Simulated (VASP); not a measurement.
Consider the following.

```xyz
20
Lattice="2.8688 0.0000 0.0000 0.0000 4.0570 0.0000 0.0000 0.0000 29.4444" Properties=species:S:1:pos:R:3 pbc="T T T"
Li     0.0000     0.0000     8.2675
Li     1.4344     2.0285     9.7019
Li     0.0000     0.0000    11.1363
Li     1.4344     2.0285    12.5706
Li     0.0000     0.0000    14.0050
Li     1.4344     2.0285    15.4394
Li     0.0000     0.0000    16.8738
Li     1.4344     2.0285    18.3082
Li     0.0000     0.0000    19.7425
Li     1.4344     2.0285    21.1769
F      1.4344     0.0000     9.7019
F      0.0000     2.0285     8.2675
F      1.4344     0.0000    12.5706
F      0.0000     2.0285    11.1363
F      1.4344     0.0000    15.4394
F      0.0000     2.0285    14.0050
F      1.4344     0.0000    18.3082
F      0.0000     2.0285    16.8738
F      1.4344     0.0000    21.1769
F      0.0000     2.0285    19.7425
```

Level of theory: PBE GGA, VASP's PBE PAW potentials (set 64) (plane waves; VASP). Numerical set-up: PREC = Normal, LREAL = Auto, EDIFF = 1E-5, 450 eV cut-off, 7×5×1 Γ-centred mesh, Gaussian smearing of 0.050 eV, potentials Li_sv F.

Problem. The ions are relaxed. Give the cell that the relaxation ends in.

Solution. 
```xyz
20
Lattice="2.8688 0.0000 0.0000 0.0000 4.0570 0.0000 0.0000 0.0000 29.4444" Properties=species:S:1:pos:R:3 pbc="T T T"
Li     0.0000     0.0000     8.4142
Li     1.4344     2.0285     9.5775
Li     0.0000     0.0000    11.1605
Li     1.4344     2.0285    12.5499
Li     0.0000     0.0000    14.0079
Li     1.4344     2.0285    15.4365
Li     0.0000     0.0000    16.8945
Li     1.4344     2.0285    18.2840
Li     0.0000     0.0000    19.8670
Li     1.4344     2.0285    21.0302
F      1.4344     0.0000     9.6475
F      0.0000     2.0285     8.2826
F      1.4344     0.0000    12.5576
F      0.0000     2.0285    11.1296
F      1.4344     0.0000    15.4362
F      0.0000     2.0285    14.0082
F      1.4344     0.0000    18.3148
F      0.0000     2.0285    16.8868
F      1.4344     0.0000    21.1618
F      0.0000     2.0285    19.7969
```

Problem. How much energy does the relaxation gain?

Solution. The energy (σ→0) changes by -8.2 meV/atom, in 10 ionic steps.

The cell is a thin slab with vacuum, built from LiF (rock salt): (110) face.
